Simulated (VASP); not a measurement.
Computed with PBEsol GGA with spin-orbit coupling, VASP's PBE PAW potentials (set 64) (plane waves; VASP).

VASP ran on this input.

### KPOINTS
```
Regular mesh
0
Gamma
 11 11 11
```

**POSCAR**
```
ScS
3.6434820
  0.0000000000   0.7071067504   0.7071067504
  0.7071067504   0.0000000000   0.7071067504
  0.7071067504   0.7071067504   0.0000000000
Sc S
1 1
Cart
  0.7071067504   0.7071067504   0.7071067504
  0.0000000000   0.0000000000   0.0000000000
```

INCAR:
```
SYSTEM = ScS
PREC = Accurate
ENCUT = 400
EDIFF = 1E-6
NELM = 100
ALGO = Normal
LREAL = .FALSE.
LASPH = .TRUE.
ISMEAR = 0
SIGMA = 0.05
GGA = PS
LMAXMIX = 4
LWAVE = .FALSE.
LCHARG = .FALSE.
LSORBIT = .TRUE.
MAGMOM = 0 0 0 0 0 0
GGA_COMPAT = .FALSE.
```

### KPOINTS_OPT
```
k-points along high-symmetry lines
8
Line-mode
Reciprocal
  0.000000   0.000000   0.000000 ! GAMMA
  0.500000   0.000000   0.500000 ! X

  0.500000   0.000000   0.500000 ! X
  0.625000   0.250000   0.625000 ! U

  0.375000   0.375000   0.750000 ! K
  0.000000   0.000000   0.000000 ! GAMMA

  0.000000   0.000000   0.000000 ! GAMMA
  0.500000   0.500000   0.500000 ! L

  0.500000   0.500000   0.500000 ! L
  0.500000   0.250000   0.750000 ! W

  0.500000   0.250000   0.750000 ! W
  0.500000   0.000000   0.500000 ! X
```

POTCAR, in this order: Sc_sv S (PBE.64 set). Program: vasp_ncl.

Output

File OSZICAR:
```
       N       E                     dE             d eps       ncg     rms          rms(c)
DAV:   1     0.202495138751E+03    0.20250E+03   -0.69440E+03  2752   0.120E+03
DAV:   2     0.283423253400E+01   -0.19966E+03   -0.19535E+03  3104   0.501E+02
DAV:   3    -0.158098510491E+02   -0.18644E+02   -0.18187E+02  4624   0.152E+02
DAV:   4    -0.163739324720E+02   -0.56408E+00   -0.55943E+00  4392   0.230E+01
DAV:   5    -0.163819970968E+02   -0.80646E-02   -0.79707E-02  4200   0.326E+00    0.102E+01
DAV:   6    -0.150108176569E+02    0.13712E+01   -0.48772E+00  4064   0.287E+01    0.473E+00
DAV:   7    -0.149769091724E+02    0.33908E-01   -0.24517E-01  4216   0.546E+00    0.257E+00
DAV:   8    -0.149685888194E+02    0.83204E-02   -0.51658E-02  3888   0.255E+00    0.705E-01
DAV:   9    -0.149665304940E+02    0.20583E-02   -0.69273E-03  4088   0.115E+00    0.340E-01
DAV:  10    -0.149664559473E+02    0.74547E-04   -0.63532E-04  4272   0.234E-01    0.166E-01
DAV:  11    -0.149664645255E+02   -0.85783E-05   -0.63578E-05  4064   0.682E-02    0.355E-02
DAV:  12    -0.149664581985E+02    0.63270E-05   -0.13832E-04  4016   0.165E-01    0.120E-02
DAV:  13    -0.149664539794E+02    0.42190E-05   -0.17395E-05  4024   0.557E-02    0.718E-03
DAV:  14    -0.149664539217E+02    0.57740E-07   -0.50601E-07  2312   0.782E-03
   1 F= -.14966454E+02 E0= -.14965497E+02  d E =-.191358E-02  mag=     0.0000    -0.0000     0.0000
       N       E                     dE             ncg
```

**OUTCAR**
```
------------------------ aborting loop because EDIFF is reached ----------------------------------------
  FORCE on cell =-STRESS in cart. coord.  units (eV):
  Direction    XX          YY          ZZ          XY          YZ          ZX
  --------------------------------------------------------------------------------------
  Total       -0.0018631     -0.0018631     -0.0018631      0.0000000      0.0000000      0.0000000
  in kB       -0.0872813     -0.0872813     -0.0872813      0.0000000      0.0000000      0.0000000
  external PRESSURE =      -0.0872813 kB  Pullay stress =       0.0000000 kB
  volume of cell :       34.20
      direct lattice vectors                 reciprocal lattice vectors
     0.000000000  2.576330717  2.576330717    -0.194074463  0.194074463  0.194074463
     2.576330717  0.000000000  2.576330717     0.194074463 -0.194074463  0.194074463
     2.576330717  2.576330717  0.000000000     0.194074463  0.194074463 -0.194074463
  FREE ENERGIE OF THE ION-ELECTRON SYSTEM (eV)
  ---------------------------------------------------
  free  energy   TOTEN  =       -14.9664539217 eV

  energy  without entropy=      -14.9645403459  energy(sigma->0) =      -14.96549713

 Ion:    1  E_soc:     -0.0072103

 Ion:    2  E_soc:     -0.0016991
```
(Selected blocks of OUTCAR.)

### OUTCAR
```
 val. band max:        7.6953212597   @ k =  -0.3636   0.3636   0.0909

 cond. band min:       7.7206948183   @ k =   0.4545   0.1818   0.0000


 Fermi energy:         7.7151224215

 k-point     1 :       0.0000    0.0000    0.0000
  band No.  band energies     occupation
      1     -42.2929      1.00000
      2     -42.2929      1.00000
      3     -21.3329      1.00000
      4     -21.3329      1.00000
      5     -20.8336      1.00000
      6     -20.8336      1.00000
      7     -20.8336      1.00000
      8     -20.8336      1.00000
      9      -7.8737      1.00000
     10      -7.8737      1.00000
     11       4.7304      1.00000
     12       4.7304      1.00000
     13       4.8377      1.00000
     14       4.8377      1.00000
     15       4.8377      1.00000
     16       4.8377      1.00000
     17       7.3849      1.00000
     18       7.3849      1.00000
     19       7.3849      1.00000
     20       7.3849      1.00000
     21       7.3976      1.00000
     22       7.3976      1.00000
     23       7.9164      0.00000
     24       7.9164      0.00000

 k-point     2 :       0.0909    0.0000    0.0000
  band No.  band energies     occupation
      1     -42.2915      1.00000
      2     -42.2915      1.00000
      3     -21.3394      1.00000
      4     -21.3394      1.00000
      5     -20.8458      1.00000
      6     -20.8458      1.00000
      7     -20.8351      1.00000
      8     -20.8351      1.00000
      9      -7.7765      1.00000
     10      -7.7765      1.00000
     11       4.1951      1.00000
     12       4.1951      1.00000
     13       4.4718      1.00000
     14       4.4718      1.00000
     15       4.5276      1.00000
     16       4.5276      1.00000
     17       7.5426      1.00000
     18       7.5426      1.00000
     19       7.5434      1.00000
     20       7.5434      1.00000
     21       7.5739      0.99997
     22       7.5739      0.99997
     23       8.3185      0.00000
     24       8.3216      0.00000
...
```

The structure comes from a computed database's ScS entry (Fm-3m); how it stands against other phases isn't given here. It was relaxed first.
